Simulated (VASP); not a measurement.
All values below come from PBE GGA, VASP's PBE PAW potentials (set 64) (plane waves; VASP).

Input for VASP

KPOINTS:
```
Automatic mesh
0
Gamma
10 10 10
0 0 0
```

### INCAR
```
SYSTEM = Ca
PREC = Accurate
ENCUT = 300
EDIFF = 1E-6
NELM = 100
ALGO = Normal
LREAL = .FALSE.
LASPH = .TRUE.
ISMEAR = 0
SIGMA = 0.03
GGA = PE
LWAVE = .FALSE.
LCHARG = .FALSE.
ISIF = 2
```

File POSCAR:
```
Ca
1
    0.0000000000     2.8333030000     2.8333030000
    2.8333030000     0.0000000000     2.8333030000
    2.8333030000     2.8333030000     0.0000000000
Ca
1
Direct
  0.0000000000   0.0000000000   0.0000000000
```

POTCAR, in this order: Ca_sv (PBE.64 set). Program: vasp_std.

At this cut-off the stress carries a Pulay error, which pulls relaxed volumes low.

**Question.** Estimate the energy per atom (σ→0), pressure, band gap (on the k-mesh).

**Answer.** 
```json
{
 "energy per atom (σ→0)": "-1.926 eV/atom",
 "band gap (on the k-mesh)": "none (metal, semimetal or under 0.01 eV)",
 "pressure": "-1.32 GPa"
}
```

### OSZICAR
```
...
DAV:   5    -0.192697294553E+01   -0.32145E-03   -0.32094E-03  1432   0.247E-01    0.221E+00
DAV:   6    -0.192484449496E+01    0.21285E-02   -0.11160E-02  1043   0.124E+00    0.136E+00
DAV:   7    -0.192686643498E+01   -0.20219E-02   -0.13718E-02  1042   0.145E+00    0.991E-02
DAV:   8    -0.192648346251E+01    0.38297E-03   -0.22663E-03  1011   0.498E-01    0.198E-02
DAV:   9    -0.192650064970E+01   -0.17187E-04   -0.15736E-04  1316   0.782E-02    0.104E-02
DAV:  10    -0.192650198939E+01   -0.13397E-05   -0.15721E-05  1121   0.468E-02    0.434E-03
DAV:  11    -0.192650162627E+01    0.36313E-06   -0.13301E-06  1161   0.137E-02
   1 F= -.19265016E+01 E0= -.19261637E+01  d E =-.675774E-03
```

The structure is fcc Ca from a computed database's entry, with the cell scaled; how it stands against other phases isn't given here. The cell was held fixed and is larger than PBE's equilibrium cell, hence the negative pressure. The run is one of a series of settings (SIGMA = 0.03 against the base run), some of them coarse on purpose.
